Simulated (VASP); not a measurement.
Calculation: PBE GGA, VASP's PBE PAW potentials (set 64) (plane waves; VASP).

Gaps are without spin-orbit coupling.

```yaml
volume_per_atom: 17.62 Å^3/atom
band gap (over mesh and band path): 3.28 eV
smallest direct gap (over mesh and band path): 3.39 eV
```

### Question
Which relaxed crystal gives these values?
A. SrO, Fm-3m (225)
B. MgF2, P4_2/mnm (136)
C. Mg3Sb2, P-3m1 (164)
D. WSe2, P6_3/mmc (194)

### Answer
A, SrO, Fm-3m (225)
